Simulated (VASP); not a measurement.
VASP runs on RbBr (space group Fm-3m) share one base input (PBE GGA, plane waves, VASP's PBE PAW potentials (set 64)) and change the settings named in each case.

**INCAR**
```
# general
SYSTEM  = RbBr
PREC    = Accurate
ENCUT   = 300
LREAL   = F   # projection in real space or not
LASPH   = T

# electronic loop
EDIFF   = 1E-6
NELM    = 100   # most electronic steps
ALGO    = Normal   # blocked Davidson
LMAXMIX = 4

# smearing
ISMEAR  = 0   # Gaussian
SIGMA   = 0.01

# functional
GGA     = PE   # PBE

# ions
ISIF    = 2   # forces and stress, cell fixed

# output
LWAVE   = F
LCHARG  = F
```

KPOINTS:
```
Automatic mesh
0
gamma
4 4 4
0 0 0
```

### POSCAR
```
RbBr
1.0
  0.0000000000   3.4559500000   3.4559500000
  3.4559500000   0.0000000000   3.4559500000
  3.4559500000   3.4559500000   0.0000000000
Rb Br
1 1
direct
  0.0000000000   0.0000000000   0.0000000000
  0.5000000000   0.5000000000   0.5000000000
```

POTCAR, in this order: Rb_sv Br (PBE.64 set). Program: vasp_std.

| change | E(σ→0) (eV/atom) | pressure (GPa) | gap on the mesh (eV) |
|---|---|---|---|
| base run | -3.0539 | 0.59 | 4.30 |
| AEXX = 0.25, HFRCUT = -1, ISYM = 3, LHFCALC = .TRUE., PRECFOCK = Fast, KPOINTS 1×1×1 Γ-centred mesh | -2.6042 | 6.59 | - |
| NBANDS = 8 | -3.0539 | 0.59 | - |
| ISYM = 0 | -3.0539 | 0.59 | 4.30 |
| KPOINTS 8×8×8 Γ-centred mesh | -3.0540 | 0.59 | 4.30 |
| GGA removed, GGA_COMPAT = .FALSE., LNONCOLLINEAR = .TRUE., LSORBIT = .TRUE., MAGMOM = 0.0 0.0 0.0 0.0 0.0 0.0, POTCAR Rb_sv Br (LDA.64 set), program vasp_ncl | -3.3668 | -1.51 | 3.74 |
| EDIFF = 1E-08 | -3.0539 | 0.59 | 4.30 |
| ENCUT = 180 | -3.0502 | -1.39 | 4.30 |
Energies of different potentials or functionals have different zeros. The hybrid run (PBE0) also cuts the mesh to Γ alone, far too coarse for this two-atom cell, so its energy and pressure don't show the functional's effect. The spin–orbit run also goes from PBE to LDA, so its changes in pressure and gap aren't due to spin–orbit coupling alone.

Left out are runs that ran out of time, are held back, or changed the cell or the kind of run, fixed moments of cells without a moment, rows past the twelfth, gaps on odd meshes, pressures of charged cells and columns that move by less than the noise.

The structure comes from a computed database's RbBr entry; how it stands against other phases isn't given here. The cell was not relaxed at this level.
